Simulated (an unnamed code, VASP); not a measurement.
# Cross-check of Al (110) between VASP and the unnamed code, part 2 of 2

Aim: how closely do two programs agree when they are given the same cell, functional and k mesh? The cell is taken from a series of runs on this material, whose earlier steps may have relaxed, scaled, displaced or heated it; both programs get it as it stands.

VASP 6.6.1 and the unnamed code.

So far: The structure; the unnamed code: single point, HSE06; VASP: single point, HSE06.

## 3. VASP: single point, HSE06 (continued)

Level of this step: HSE06; plane waves and PAW (Al) (VASP).

Numbers of over 12 decimals in the logs are rounded to 6 here.

From OUTCAR (step 3):

```text
ion  position               nearest neighbor table
   1  0.000  0.000  0.347-   2 2.86   2 2.86   2 2.86   2 2.86   3 2.86
   2  0.500  0.500  0.424-   4 2.86   3 2.86   3 2.86   3 2.86   3 2.86   1 2.86   1 2.86   1 2.86
                             1 2.86
   3  0.000  0.000  0.500-   2 2.86   4 2.86   2 2.86   4 2.86   2 2.86   4 2.86   2 2.86   4 2.86
                             1 2.86   5 2.86
   4  0.500  0.500  0.576-   2 2.86   3 2.86   3 2.86   3 2.86   3 2.86   5 2.86   5 2.86   5 2.86
                             5 2.86
   5  0.000  0.000  0.653-   4 2.86   4 2.86   4 2.86   4 2.86   3 2.86

  LATTYP: Found a simple orthorhombic cell.
 ALAT       =     2.8637824638
 B/A-ratio  =     1.4142135624
 C/A-ratio  =     6.5394509410

 Subroutine GETGRP returns: Found  8 space group operations
 (whereof  8 operations were pure point group operations)

The static configuration has the point symmetry D_2h.

 Found     20 irreducible k-points:

   k-points           NKPTS =     20   k-points in BZ     NKDIM =     48   number of bands    NBANDS=     13

   dimension x,y,z NGX =    20 NGY =   28 NGZ =  126
   dimension x,y,z NGXF=    40 NGYF=   56 NGZF=  252

   ENCUT  =  400.0 eV  29.40 Ry    5.42 a.u.   4.67  6.60 30.54*2*pi/ulx,y,z

   NELECT =      15.0000    total number of electrons

 k-points in reciprocal lattice and weights: Automatic mesh
   0.00000000  0.00000000  0.00000000       0.021
   0.12500000  0.00000000  0.00000000       0.042
   0.25000000  0.00000000  0.00000000       0.042
   0.37500000  0.00000000  0.00000000       0.042
   0.50000000  0.00000000  0.00000000       0.021
   0.00000000  0.16666667  0.00000000       0.042
   0.12500000  0.16666667  0.00000000       0.083
   0.25000000  0.16666667  0.00000000       0.083
   0.37500000  0.16666667  0.00000000       0.083
[...]
0.37500000  0.50000000  0.00000000       0.042
   0.50000000  0.50000000  0.00000000       0.021

  exchange ACFDT corr.  =         0.00000000  see jH, gK, PRB 81, 115126

 dipolmoment           0.000000      0.000000      0.000000 electrons x Angstroem

 average (electrostatic) potential at core
       1 -76.1784       2 -76.0085       3 -75.9986       4 -76.0085       5 -76.1784

 E-fermi :   0.7343

 k-point     1 :       0.0000    0.0000    0.0000
  band No.  band energies     occupation
    ...
      4      -3.3607      2.00000
      5      -2.0756      2.00000
      6      -0.3945      1.99997
      7      -0.2105      1.99984
      8      -0.1752      1.99978
      9       1.6847      0.00015
     10       2.6945      0.00000
     11       2.8835      0.00000
     12       4.1314      0.00000
     13       4.9003      0.00000

 k-point     2 :       0.1250    0.0000    0.0000
  band No.  band energies     occupation
    ...
      4      -3.0484      2.00000
      5      -1.7794      2.00000
      6      -0.1182      1.99960
      7       0.0923      1.99675
      8       0.1340      1.99507
      9       1.9679      0.00001
     10       2.9821      0.00000
     11       3.1224      0.00000
     12       3.7545      0.00000
     13       4.5100      0.00000

 k-point     3 :       0.2500    0.0000    0.0000
  band No.  band energies     occupation
    ...
      2      -8.0998      2.00000
      3      -5.2800      2.00000
      4      -2.1317      2.00000
      5      -0.8873      2.00000
      6      -0.3510      1.99996
      7       0.9926      0.14052
      8       1.0398      0.09004
      9       1.2313      0.01379
     10       1.7849      0.00005
     11       2.9465      0.00000
    ...

  Total       -3.1779088     -0.7502386     -2.6506219      0.0000000      0.0000000      0.0000000
  in kB      -23.4409740     -5.5339299    -19.5515865      0.0000000      0.0000000      0.0000000
  external PRESSURE =     -16.1754968 kB  Pullay stress =       0.0000000 kB

  energy-cutoff  :      400.00
  volume of cell :      217.21
      direct lattice vectors                 reciprocal lattice vectors
     2.863782464  0.000000000  0.000000000     0.349188534  0.000000000  0.000000000
     0.000000000  4.050000000  0.000000000     0.000000000  0.246913580  0.000000000
     0.000000000  0.000000000 18.727564928     0.000000000  0.000000000  0.053397225

 POSITION                                       TOTAL-FORCE (eV/Angst)
 -----------------------------------------------------------------------------------
      0.00000      0.00000      6.50000        -0.000000      0.000000      0.493370
      1.43189      2.02500      7.93189         0.000000     -0.000000     -0.067442
      0.00000      0.00000      9.36378         0.000000      0.000000      0.000000
      1.43189      2.02500     10.79567         0.000000      0.000000      0.067442
      0.00000      0.00000     12.22756         0.000000      0.000000     -0.493370
 -----------------------------------------------------------------------------------
    total drift:                                0.000000     -0.000000      0.000000

  FREE ENERGIE OF THE ION-ELECTRON SYSTEM (eV)
  ---------------------------------------------------
  free  energy   TOTEN  =       -18.9990064802 eV

  energy  without entropy=      -18.9360711366  energy(sigma->0) =      -18.96753881

 vacuum level on the upper side and lower side of the slab         4.629         4.629

 total charge
# of ion       s       p       d       tot
------------------------------------------
    1        0.554   0.289   0.000   0.842
    2        0.500   0.344   0.000   0.845
    3        0.489   0.358   0.000   0.847
    4        0.500   0.344   0.000   0.845
    5        0.554   0.289   0.000   0.842
--------------------------------------------------
tot          2.597   1.624   0.000   4.221

[... 3 further parts left out ...]
```

## 4. Side by side

Known differences besides the potentials themselves: exact exchange at q = 0 is treated differently, which shows on coarse meshes; VASP keeps PBE cores, the unnamed code makes them for the functional; the cutoff is 420 eV in the unnamed code and 400 eV in VASP; VASP takes a coarser grid for exact exchange (PRECFOCK = Fast). Total energies have different zeros and are not compared.

Both answers:

| quantity | unnamed code | VASP | difference |
| --- | --- | --- | --- |
| work function, lower of the two faces (eV) | 3.90 | 3.89 | 0.00 |
| work function, higher of the two faces (eV) | 3.90 | 3.89 | 0.00 |

Where the cell holds vacuum, a pressure given here is an average over it and none of the material.

## 5. Summary of results

| Property | Result |
| --- | --- |
| difference in work function, higher of the two faces (single point, HSE06) | 0.0038 eV |

What this shows: The difference in work function, higher of the two faces is 0.0038 eV (single point, HSE06). Such differences can come from data sets, numerical settings and the points named under the comparisons, not from the functional's error against experiment.

What the underlying runs cost (SCF, HSE06, Al, 5 atoms, k-mesh 8×6×1), on shared hosts:

| program | cutoff | hardware | wall time |
| --- | --- | --- | --- |
| VASP | 400 eV | 8 MPI ranks of AMD EPYC 7R43 (Zen 3) | not given |
| unnamed code | 420 eV | 2 threads of Arm Neoverse N1 | 2 min |

[Lines on the potential files, build, host, timing and source positions are cut from VASP's logs without a mark.]

[Logs are printed without paths, hosts, clocks, repeated set-up lines and the standing remarks that a program may print on its own settings, such as how far it seeks lower states.]

[Hosts, paths, dates, database ids (printed as entryN), source tags and the programs' standing remarks are cut or masked in the printed files.]

[VASP runs that did not converge can be left out without a line of their own.]
